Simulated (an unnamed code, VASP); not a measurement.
# Cross-check of TiSi2P4 (TiSi2P4 monolayer) between VASP and the unnamed code, part 2 of 2

One calculation is typed for both programs; each brings its own data sets. How far apart do they land? Of the first pair: The structure shown is the start of the unnamed-code relaxation below; VASP solves that cell, so the two are compared at the walk's first step.

VASP 6.6.1 and the unnamed code.

So far: The starting structure; the unnamed code: relaxation, PBE with D3(BJ).

## (3) VASP: single point, PBE with D3(BJ), start cell, pair 1

Level of this step: PBE with D3(BJ); plane waves and PAW (P, Si, Ti_sv) (VASP).

The same cell, functional, mesh and smearing now go to VASP, with its own data sets.

Lines of VASP's logs that name or quote its potential files are left out.

Input file INCAR:

```
SYSTEM = TiSi2P4
PREC = Accurate
ENCUT = 400
EDIFF = 1E-06
NELM = 120
ISMEAR = -1
SIGMA = 0.05
LREAL = .FALSE.
ALGO = Normal
GGA = PE
IVDW = 12
NBANDS = 27
LASPH = .TRUE.
LORBIT = 11
LWAVE = .FALSE.
LCHARG = .FALSE.
ISIF = 2
LDIPOL = .TRUE.
IDIPOL = 3
DIPOL = 0.5 0.5 0.5
LVHAR = .TRUE.
GGA_COMPAT = .FALSE.
NELMDL = -8
KPAR = 2
```

Input file POSCAR:

```
TiSi2P4
1.0
    3.4800000000      0.0000000000      0.0000000000
   -1.7400000000      3.0137680000      0.0000000000
    0.0000000000      0.0000000000     47.9505080000
P Si Ti
4 2 1
Direct
    0.0000000000      0.0000000000      0.4118830190
    0.3333333333      0.6666666667      0.4693263729
    0.3333333333      0.6666666667      0.5306736271
    0.0000000000      0.0000000000      0.5881169810
    0.3333333333      0.6666666667      0.4253226681
    0.3333333333      0.6666666667      0.5746773319
    0.0000000000      0.0000000000      0.5000000000
```

Input file KPOINTS:

```
Automatic mesh
0
Gamma
12 12 1
0 0 0
```

Potentials, in the order of the species: P, Si and Ti_sv (PBE family, release 64).

Run with:

```sh
$ mpirun -np 2 vasp_std
```

Numbers of over 12 decimals in the logs are rounded to 6 here.

Log:

```text
[banner, memory and clock lines left out]
running    2 mpi-ranks, on    1 nodes
 distrk:  each k-point on    1 cores,    2 groups
 distr:  one band on    1 cores,    1 groups

 POSCAR found type information on POSCAR P SiTi
 POSCAR found :  3 types and       7 ions
 LDA part: xc-table for (Slater+PW92), standard interpolation
 POSCAR, INCAR and KPOINTS ok, starting setup
 FFT: planning ... GRIDC
 FFT: planning ... GRID_SOFT
 FFT: planning ... GRID
 WAVECAR not read
 entering main loop
       N       E                     dE             d eps       ncg     rms          rms(c)
DAV:   1     0.265466872810E+03    0.26547E+03   -0.14382E+04  1226   0.903E+02
DAV:   2    -0.107640640016E+02   -0.27623E+03   -0.27075E+03  1460   0.235E+02
DAV:   3    -0.421179163782E+02   -0.31354E+02   -0.31126E+02  1489   0.782E+01
DAV:   4    -0.444729491352E+02   -0.23550E+01   -0.23468E+01  1590   0.191E+01
DAV:   5    -0.446329588966E+02   -0.16001E+00   -0.15999E+00  1532   0.353E+00
DAV:   6    -0.446344113547E+02   -0.14525E-02   -0.14524E-02  1564   0.502E-01
DAV:   7    -0.446344539182E+02   -0.42564E-04   -0.42563E-04  1596   0.744E-02
DAV:   8    -0.446344544267E+02   -0.50850E-06   -0.50854E-06  1497   0.903E-03    0.171E+01
DAV:   9    -0.425979641396E+02    0.20365E+01   -0.34907E+01  1380   0.347E+01    0.144E+01
DAV:  10    -0.421698698330E+02    0.42809E+00   -0.55707E+01  1511   0.432E+01    0.945E+00
DAV:  11    -0.408724224992E+02    0.12974E+01   -0.59451E+00  1474   0.143E+01    0.296E+00
DAV:  12    -0.407456850932E+02    0.12674E+00   -0.84948E-01  1422   0.529E+00    0.103E+00
DAV:  13    -0.407372939742E+02    0.83911E-02   -0.92774E-02  1358   0.153E+00    0.811E-01
DAV:  14    -0.407379833225E+02   -0.68935E-03   -0.35808E-02  1433   0.112E+00    0.463E-01
[...]
DAV:  23    -0.407369657051E+02   -0.61650E-04   -0.65988E-06   990   0.856E-03    0.431E-03
DAV:  24    -0.407369791811E+02   -0.13476E-04   -0.14069E-06   902   0.618E-03    0.360E-03
DAV:  25    -0.407369931093E+02   -0.13928E-04   -0.92290E-07   769   0.422E-03    0.205E-03
DAV:  26    -0.407370045170E+02   -0.11408E-04   -0.61229E-07   798   0.415E-03    0.195E-03
DAV:  27    -0.407370068517E+02   -0.23346E-05   -0.77692E-08   666   0.139E-03    0.182E-03
DAV:  28    -0.407370092646E+02   -0.24129E-05   -0.83961E-08   641   0.149E-03    0.660E-04
DAV:  29    -0.407370114740E+02   -0.22095E-05   -0.60909E-08   664   0.113E-03    0.743E-04
DAV:  30    -0.407370117966E+02   -0.32253E-06   -0.13623E-08   612   0.649E-04
   1 F= -.43281073E+02 E0= -.43277028E+02  d E =-.809043E-02
```

Parts of OUTCAR (step 3):

```text
ion  position               nearest neighbor table
   1  0.000  0.000  0.412-   5 2.11   5 2.11   5 2.11
   2  0.333  0.667  0.469-   5 2.11   7 2.49   7 2.49   7 2.49   3 2.94
   3  0.333  0.667  0.531-   6 2.11   7 2.49   7 2.49   7 2.49   2 2.94
   4  0.000  0.000  0.588-   6 2.11   6 2.11   6 2.11
   5  0.333  0.667  0.425-   1 2.11   2 2.11   1 2.11   1 2.11
   6  0.333  0.667  0.575-   4 2.11   3 2.11   4 2.11   4 2.11
   7  0.000  0.000  0.500-   2 2.49   3 2.49   2 2.49   3 2.49   2 2.49   3 2.49

  LATTYP: Found a hexagonal cell.
 ALAT       =     3.4800000000
 C/A-ratio  =    13.7788816092

 Subroutine GETGRP returns: Found 12 space group operations
 (whereof 12 operations were pure point group operations)

The static configuration has the point symmetry D_3h.

 Found     19 irreducible k-points:

   k-points           NKPTS =     19   k-points in BZ     NKDIM =     19   number of bands    NBANDS=     27

   dimension x,y,z NGX =    24 NGY =   24 NGZ =  320
   dimension x,y,z NGXF=    48 NGYF=   48 NGZF=  640

   ENCUT  =  400.0 eV  29.40 Ry    5.42 a.u.   5.67  5.67 78.20*2*pi/ulx,y,z

   NELECT =      40.0000    total number of electrons

 k-points in reciprocal lattice and weights: Automatic mesh
   0.00000000  0.00000000  0.00000000       0.007
   0.08333333  0.00000000  0.00000000       0.042
   0.16666667  0.00000000  0.00000000       0.042
   0.25000000  0.00000000  0.00000000       0.042
   0.33333333 -0.00000000  0.00000000       0.042
   0.41666667  0.00000000  0.00000000       0.042
   0.50000000  0.00000000  0.00000000       0.021
   0.08333333  0.08333333  0.00000000       0.042
   0.16666667  0.08333333  0.00000000       0.083
[...]
0.33333333  0.25000000  0.00000000       0.083
   0.33333333  0.33333333  0.00000000       0.014

 dipolmoment           0.000000      0.000000     -0.000000 electrons x Angstroem

 average (electrostatic) potential at core
       1 -90.8131       2 -89.7894       3 -89.7894       4 -90.8131       5 -92.3502
       6 -92.3502       7 -82.9515

 E-fermi :  -2.2293

 k-point     1 :       0.0000    0.0000    0.0000
  band No.  band energies     occupation
    ...
     16      -3.2791      2.00000
     17      -3.2791      2.00000
     18      -2.8569      1.99999
     19      -2.2067      0.77748
     20      -2.2067      0.77748
     21      -1.5364      0.00000
     22      -0.2152      0.00000
     23      -0.2152      0.00000
     24      -0.1311      0.00000
     25      -0.1311      0.00000
    ...

 k-point     2 :       0.0833    0.0000    0.0000
  band No.  band energies     occupation
    ...
     16      -3.5266      2.00000
     17      -3.2220      2.00000
     18      -2.8356      1.99999
     19      -2.3788      1.90416
     20      -2.3163      1.70146
     21      -1.4899      0.00000
     22      -0.3026      0.00000
     23      -0.2332      0.00000
     24       0.0616      0.00000
     25       0.1191      0.00000
    ...

 k-point     3 :       0.1667    0.0000    0.0000
  band No.  band energies     occupation
    ...
     16      -4.1227      2.00000
     17      -3.1490      2.00000
     18      -3.0675      2.00000
     19      -2.7054      1.99985
     20      -2.5893      1.99851
     21      -1.6344      0.00001
     22      -0.5817      0.00000
     23      -0.5743      0.00000
     24       0.4450      0.00000
     25       0.6537      0.00000
    ...

 Edisp (eV)   -2.54406

  Total       8.93841     8.93841    13.30537     0.00000     0.00000     0.00000
  in kB      28.47664    28.47663    42.38922     0.00000     0.00000     0.00000
  external pressure =       33.11 kB  Pullay stress =        0.00 kB

  energy-cutoff  :      400.00
  volume of cell :      502.90
      direct lattice vectors                 reciprocal lattice vectors
     3.480000000  0.000000000  0.000000000     0.287356322  0.165905272  0.000000000
    -1.740000000  3.013768000  0.000000000     0.000000000  0.331810544  0.000000000
     0.000000000  0.000000000 47.950508000     0.000000000  0.000000000  0.020854836

 POSITION                                       TOTAL-FORCE (eV/Angst)
 -----------------------------------------------------------------------------------
      0.00000      0.00000     19.75000        -0.000000     -0.000000     -3.552021
     -0.00000      2.00918     22.50444         0.000000      0.000000      2.485840
     -0.00000      2.00918     25.44607        -0.000000      0.000000     -2.485840
      0.00000      0.00000     28.20051        -0.000000      0.000000      3.552021
     -0.00000      2.00918     20.39444         0.000000      0.000000      1.297207
     -0.00000      2.00918     27.55607         0.000000      0.000000     -1.297207
      0.00000      0.00000     23.97525         0.000000      0.000000      0.000000
 -----------------------------------------------------------------------------------
    total drift:                                0.000000     -0.000008     -0.000000

  FREE ENERGIE OF THE ION-ELECTRON SYSTEM (eV)
  ---------------------------------------------------
  free  energy   TOTEN  =       -43.2810727736 eV

  energy  without entropy=      -43.2729823397  energy(sigma->0) =      -43.27702756

 vacuum level on the upper side and lower side of the slab         2.977         2.977

 total charge
# of ion       s       p       d       tot
------------------------------------------
    1        1.018   1.677   0.000   2.695
    2        1.037   1.574   0.000   2.611
    3        1.037   1.574   0.000   2.611
    4        1.018   1.677   0.000   2.695
    5        0.738   1.020   0.000   1.758
    6        0.738   1.020   0.000   1.758
    7        2.183   6.166   1.916  10.264
--------------------------------------------------
tot          7.768  14.709   1.916  24.393

[... 3 further parts left out ...]
```

## (4) Side by side

Known differences besides the potentials themselves: the unnamed code cuts the interaction across the vacuum, VASP repeats the sheet with a dipole correction (LDIPOL); the cutoff is 420 eV in the unnamed code and 400 eV in VASP. Total energies have different zeros and are not compared.

Forces (eV/Å; atoms numbered as in POSCAR):

```csv
atom,"unnamed code x, y, z","VASP x, y, z"
P1,"0.000, 0.000, -3.556","0.000, 0.000, -3.552"
P2,"0.000, 0.000, 2.513","0.000, 0.000, 2.486"
P3,"0.000, 0.000, -2.513","0.000, 0.000, -2.486"
P4,"0.000, 0.000, 3.556","0.000, 0.000, 3.552"
Si5,"0.000, 0.000, 1.283","0.000, 0.000, 1.297"
Si6,"0.000, 0.000, -1.283","0.000, 0.000, -1.297"
Ti7,"0.000, 0.000, 0.000","0.000, 0.000, 0.000"
```

The forces differ by 9.7 meV/Å r.m.s., which is 0.7 % of the r.m.s. force of 1.397 eV/Å (both taken over all components). Where the cell holds vacuum, a pressure given here is an average over it and none of the material.

## (5) the unnamed code: relaxation, PBE with D3(BJ)

This run makes the geometry at which the two programs are then compared.

The structure compared here is the end of the unnamed-code relaxation.

This is the run of step 2 again, met here at its other cell.

## (6) VASP: single point, PBE with D3(BJ), relaxed cell, pair 2

The same cell, functional, mesh and smearing now go to VASP, with its own data sets.

INCAR is that of step 3.

Input file POSCAR:

```
TiSi2P4
1.0
    3.5042429268      0.0000000000      0.0000000000
   -1.7521214634      3.0347633956      0.0000000000
    0.0000000000      0.0000000000     47.9505076789
P Si Ti
4 2 1
Direct
    0.0000000000      0.0000000000      0.4026364936
    0.3333333333      0.6666666667      0.4703269244
    0.3333333333      0.6666666667      0.5296730756
    0.0000000000      0.0000000000      0.5973635064
    0.3333333333      0.6666666667      0.4237141108
    0.3333333333      0.6666666667      0.5762858892
    0.0000000000      0.0000000000      0.5000000000
```

KPOINTS is that of step 3.

Run with:

```sh
$ mpirun -np 2 vasp_std
```

Log:

```text
[... set-up lines as in an earlier step ...]
 entering main loop
       N       E                     dE             d eps       ncg     rms          rms(c)
DAV:   1     0.257278939842E+03    0.25728E+03   -0.14348E+04  1210   0.908E+02
DAV:   2    -0.130463162927E+02   -0.27033E+03   -0.26524E+03  1445   0.234E+02
DAV:   3    -0.434645648355E+02   -0.30418E+02   -0.30259E+02  1509   0.765E+01
DAV:   4    -0.457946179902E+02   -0.23301E+01   -0.23201E+01  1587   0.190E+01
[...]
DAV:  28    -0.426227961879E+02   -0.14819E-05   -0.38622E-08   624   0.106E-03    0.247E-04
DAV:  29    -0.426227975714E+02   -0.13835E-05   -0.16215E-08   624   0.495E-04    0.914E-05
DAV:  30    -0.426227979753E+02   -0.40384E-06   -0.97213E-09   660   0.309E-04
   1 F= -.45001425E+02 E0= -.44997391E+02  d E =-.806771E-02
```

OUTCAR, selected parts (step 6):

```text
 Edisp (eV)   -2.37863

  Total      -0.12071    -0.12071    -0.21441     0.00000     0.00000     0.00000
  in kB      -0.37926    -0.37926    -0.67367     0.00000     0.00000     0.00000
  external pressure =       -0.48 kB  Pullay stress =        0.00 kB

 POSITION                                       TOTAL-FORCE (eV/Angst)
 -----------------------------------------------------------------------------------
      0.00000      0.00000     19.30662         0.000000     -0.000000      0.025841
     -0.00000      2.02318     22.55241         0.000000     -0.000000     -0.026522
     -0.00000      2.02318     25.39809         0.000000      0.000000      0.026522
      0.00000      0.00000     28.64388         0.000000     -0.000000     -0.025841
     -0.00000      2.02318     20.31731        -0.000000     -0.000000     -0.007113
     -0.00000      2.02318     27.63320        -0.000000      0.000000      0.007113
      0.00000      0.00000     23.97525         0.000000     -0.000000      0.000000
 -----------------------------------------------------------------------------------
    total drift:                                0.000000     -0.000000     -0.000000

  FREE ENERGIE OF THE ION-ELECTRON SYSTEM (eV)
  ---------------------------------------------------
  free  energy   TOTEN  =       -45.0014246284 eV

  energy  without entropy=      -44.9933569220  energy(sigma->0) =      -44.99739078

[... 1 part as in an earlier step ...]

[... 2 further parts left out ...]
[key lines of the parts left out:]
E-fermi :  -2.5741
```

## (7) Differences

The largest component of a force difference here is 26 meV/Å. Where the cell holds vacuum, a pressure given here is an average over it and none of the material.

## (8) Outcome

| Item | Value |
| --- | --- |
| r.m.s. force difference (single point, PBE with D3(BJ), start cell, pair 1) | 0.69 % of the r.m.s. force |
| r.m.s. force difference (single point, PBE with D3(BJ), relaxed cell, pair 2) | 11 meV/Å |

In words: The r.m.s. force difference is 11 meV/Å (single point, PBE with D3(BJ), relaxed cell, pair 2), within the 12 meV/Å picked in this series as the mark of a large difference. Such differences can come from data sets, numerical settings and the points named under the comparisons, not from the functional's error against experiment.

[Lines on the potential files, build, host, timing and source positions are cut from VASP's logs without a mark.]

[Logs are printed without paths, hosts, clocks, repeated set-up lines and the standing remarks that a program may print on its own settings, such as how far it seeks lower states.]

[Hosts, paths, dates, database ids (printed as entryN), source tags and the programs' standing remarks are cut or masked in the printed files.]

[VASP runs that did not converge can be left out without a line of their own.]
